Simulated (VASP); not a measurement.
All values below come from PBE GGA, VASP's PBE PAW potentials (set 64) (plane waves; VASP 6.6.1).

The input files of a VASP run:

File POSCAR:
```
Ir(210) slab
1
    4.7420032037     0.0000000000     0.0000000000
    3.1613358052     3.5344803633     0.0000000000
    0.0000000000     0.0000000000    30.7081484779
Ir
18
Direct
  0.4502303374   0.4502303374   0.2652733282
  0.7514604111   0.7514604111   0.2896407708
  0.0531829985   0.0531829985   0.3143180973
  0.3462523876   0.3462523876   0.3450035941
  0.6470912627   0.6470912627   0.3734417789
  0.9500744467   0.9500744467   0.4004180628
  0.2496434185   0.2496434185   0.4294906583
  0.5505382217   0.5505382217   0.4576657492
  0.8511188393   0.8511188393   0.4851637793
  0.1488811607   0.1488811607   0.5148362207
  0.4494617783   0.4494617783   0.5423342508
  0.7503565815   0.7503565815   0.5705093417
  0.0499255533   0.0499255533   0.5995819372
  0.3529087373   0.3529087373   0.6265582211
  0.6537476124   0.6537476124   0.6549964059
  0.9468170015   0.9468170015   0.6856819027
  0.2485395889   0.2485395889   0.7103592292
  0.5497696626   0.5497696626   0.7347266718
```

**KPOINTS**
```
K-points
0
gamma
  8 8 1
```

**INCAR**
```
SYSTEM = Ir(210) slab
PREC = Normal; ENCUT = 400; LREAL = Auto
LASPH = .True.
EDIFF = 1E-6; NELM = 100; NELMIN = 4
ALGO = Normal; LMAXMIX = 6
ISMEAR = 1; SIGMA = 0.1
GGA = PE
LWAVE = .False.; LCHARG = .False.; LORBIT = 11
LVHAR = .True.
DIPOL = 0.5 0.5 0.5
LDIPOL = .True.; IDIPOL = 3
```

POTCAR, in this order: Ir (PBE.64 set). Program: vasp_std. Read from the step before: WAVECAR.

The resulting files:

**OSZICAR**
```
       N       E                     dE             d eps       ncg     rms          rms(c)
DAV:   1    -0.152955320624E+03   -0.15296E+03   -0.43042E-02  8041   0.150E+00    0.147E+00
DAV:   2    -0.155523829942E+03   -0.25685E+01   -0.46736E+00  8097   0.157E+01    0.184E+01
DAV:   3    -0.152918863597E+03    0.26050E+01   -0.57618E+00  7977   0.131E+01    0.834E-01
DAV:   4    -0.152931423142E+03   -0.12560E-01   -0.20759E-01  6486   0.150E+00    0.595E-01
DAV:   5    -0.152928598791E+03    0.28244E-02   -0.15965E-02  6201   0.778E-01    0.217E-01
DAV:   6    -0.152928497292E+03    0.10150E-03   -0.20645E-03  6043   0.278E-01    0.134E-01
DAV:   7    -0.152928358516E+03    0.13878E-03   -0.29412E-04  6393   0.112E-01    0.663E-02
DAV:   8    -0.152928330617E+03    0.27898E-04   -0.10369E-04  6403   0.685E-02    0.475E-02
DAV:   9    -0.152928333051E+03   -0.24331E-05   -0.74407E-05  6217   0.533E-02    0.357E-02
DAV:  10    -0.152928326595E+03    0.64556E-05   -0.48059E-05  6441   0.466E-02    0.169E-02
DAV:  11    -0.152928323584E+03    0.30107E-05   -0.95830E-06  5481   0.221E-02    0.110E-02
DAV:  12    -0.152928323086E+03    0.49848E-06   -0.26951E-06  2661   0.124E-02
   1 F= -.15292832E+03 E0= -.15293060E+03  d E =0.684055E-02
```

OUTCAR:
```
------------------------ aborting loop because EDIFF is reached ----------------------------------------
  FORCE on cell =-STRESS in cart. coord.  units (eV):
  Direction    XX          YY          ZZ          XY          YZ          ZX
  --------------------------------------------------------------------------------------
  Total       -8.2751098     -6.4895956     -1.9210261     -0.9981330     -0.0227114     -0.0507820
  in kB      -25.7598481    -20.2016651     -5.9800221     -3.1071194     -0.0706991     -0.1580810
  external PRESSURE =     -17.3138451 kB  Pullay stress =       0.0000000 kB
  volume of cell :      514.68
      direct lattice vectors                 reciprocal lattice vectors
     4.742003204  0.000000000  0.000000000     0.210881342 -0.188618034  0.000000000
     3.161335805  3.534480363  0.000000000     0.000000000  0.282927021  0.000000000
     0.000000000  0.000000000 30.708148478     0.000000000  0.000000000  0.032564647
 POSITION                                       TOTAL-FORCE (eV/Angst)
 -----------------------------------------------------------------------------------
      3.55832      1.59133      8.14605        -0.001182     -0.000528      0.032000
      5.93905      2.65602      8.89433        -0.012890     -0.005764      0.020527
      0.42032      0.18797      9.65213         0.011999      0.005366      0.043317
      2.73655      1.22382     10.59442         0.011447      0.005119      0.020971
      5.11418      2.28713     11.46771        -0.002560     -0.001145      0.028938
      7.50876      3.35802     12.29610        -0.006843     -0.003060      0.053704
      1.97302      0.88236     13.18886        -0.001053     -0.000471     -0.012316
      4.35109      1.94587     14.05407         0.004775      0.002136     -0.000369
      6.72668      3.00826     14.89848        -0.013360     -0.005975      0.023409
      1.17666      0.52622     15.80967         0.013360      0.005975     -0.023409
      3.55225      1.58861     16.65408        -0.004775     -0.002136      0.000369
      5.93032      2.65212     17.51929         0.001053      0.000471      0.012316
      0.39458      0.17646     18.41205         0.006843      0.003060     -0.053704
      2.78916      1.24735     19.24044         0.002560      0.001145     -0.028938
      5.16679      2.31066     20.11373        -0.011447     -0.005119     -0.020971
      7.48302      3.34651     21.05602        -0.011999     -0.005366     -0.043317
      1.96429      0.87846     21.81382         0.012890      0.005764     -0.020527
      4.34502      1.94315     22.56210         0.001182      0.000528     -0.032000
 -----------------------------------------------------------------------------------
    total drift:                               -0.000000      0.000000      0.000000
  FREE ENERGIE OF THE ION-ELECTRON SYSTEM (eV)
  ---------------------------------------------------
  free  energy   TOTEN  =      -152.9283230858 eV

  energy  without entropy=     -152.9351636398  energy(sigma->0) =     -152.93060327

 total charge

# of ion       s       p       d       tot
------------------------------------------
    1        0.657   0.400   6.997   8.053
    2        0.668   0.593   6.894   8.154
    3        0.670   0.672   6.930   8.272
    4        0.667   0.714   6.944   8.325
    5        0.660   0.700   6.946   8.305
    6        0.656   0.702   6.933   8.290
    7        0.660   0.703   6.947   8.311
    8        0.660   0.705   6.939   8.304
    9        0.657   0.702   6.935   8.294
   10        0.657   0.702   6.935   8.294
   11        0.660   0.705   6.939   8.304
   12        0.660   0.703   6.947   8.311
   13        0.656   0.702   6.933   8.290
   14        0.660   0.700   6.946   8.305
   15        0.667   0.714   6.944   8.325
   16        0.670   0.672   6.930   8.272
   17        0.668   0.593   6.894   8.154
   18        0.657   0.400   6.997   8.053
--------------------------------------------------
tot         11.907  11.780 124.931 148.619
```
(Selected blocks of OUTCAR.)

OUTCAR:
```
 val. band max:        2.5202078561   @ k =   0.5000   0.2500   0.0000

 cond. band min:       2.5325287718   @ k =   0.5000   0.0000   0.0000


 Fermi energy:         2.5271754775

 k-point     1 :       0.0000    0.0000    0.0000
  band No.  band energies     occupation
      1      -8.0479      2.00000
      2      -7.4642      2.00000
      3      -6.5689      2.00000
      4      -5.5237      2.00000
      5      -4.8803      2.00000
      6      -4.5238      2.00000
      7      -4.4064      2.00000
      8      -4.3426      2.00000
      9      -3.9665      2.00000
     10      -3.8520      2.00000
     11      -3.6290      2.00000
     12      -3.5086      2.00000
     13      -3.4865      2.00000
     14      -3.3852      2.00000
     15      -3.3756      2.00000
     16      -3.3630      2.00000
     17      -3.2482      2.00000
     18      -3.1525      2.00000
     19      -2.9476      2.00000
     20      -2.8934      2.00000
     21      -2.8828      2.00000
     22      -2.7141      2.00000
     23      -2.6702      2.00000
     24      -2.6548      2.00000
     25      -2.6179      2.00000
     26      -2.5998      2.00000
     27      -2.5957      2.00000
     28      -2.4703      2.00000
     29      -2.1326      2.00000
     30      -2.1303      2.00000
     31      -2.1223      2.00000
     32      -2.0748      2.00000
     33      -2.0145      2.00000
     34      -1.9163      2.00000
     35      -1.8600      2.00000
     36      -1.6659      2.00000
     37      -1.6329      2.00000
     38      -1.5892      2.00000
     39      -1.5606      2.00000
     40      -1.3138      2.00000
     41      -1.2746      2.00000
     42      -1.2390      2.00000
     43      -1.2248      2.00000
     44      -1.1051      2.00000
     45      -1.0611      2.00000
     46      -0.9891      2.00000
     47      -0.8351      2.00000
     48      -0.8256      2.00000
     49      -0.7811      2.00000
     50      -0.5065      2.00000
     51      -0.3095      2.00000
...
```

The run did not end as a converged relaxation.  Unless said otherwise, spin-orbit coupling is left out, though it shifts the bands of the heavy elements here.

The cell is a thin slab with vacuum, built from Ir (fcc): (210) face.
